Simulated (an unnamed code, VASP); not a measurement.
BiBH2: VASP beside the unnamed code

```xyz
4
Lattice="4.1706 0.0000 0.0000 -2.0853 3.6118 0.0000 0.0000 0.0000 32.0000" Properties=species:S:1:pos:R:3 pbc="T T T"
B     0.0000    2.4079   16.2842
Bi    2.0853    1.2039   15.6913
H     0.0000    2.4079   17.4906
H     2.0853    1.2039   13.8938
```

Change from the starting cell: biaxial strain +0.070, atoms relaxed.

Alike in both runs: functional PBE; dispersion D3(BJ); k mesh 9 × 9 × 1; occupations gaussian, width 0.02 eV; no spin polarisation.

The unnamed code relaxed the structure, and its values are those at the end. VASP's run is a single point on that final structure, the one shown.

|  | VASP | unnamed code |
| --- | --- | --- |
| version | VASP 6.6.1 | unnamed code |
| potentials or method | VASP PAW PBE potentials, release 64 (B, Bi_d, H) | scalar-relativistic, plane waves, PAW |
| plane-wave cutoff (eV) | 520 | 420 |
| valence electrons in the cell | 20 | 20 |

The unnamed code gave:

| Item | Value |
| --- | --- |
| gap on the k mesh at the Fermi level (eV) | 0.54 |
| least direct gap on the mesh (eV) | 0.54 |
| rms of the force components (eV/Å) | 0.000 |

What did VASP give for the same quantities?

gap on the k mesh at the Fermi level (eV): 0.54; least direct gap on the mesh (eV): 0.54; rms of the force components (eV/Å): 0.006.

The unnamed code warned: «stress_scf_threshold_loose».

Caveats: spin-orbit coupling is left out, which as a rule narrows the gap of such compounds by several tenths of an eV.
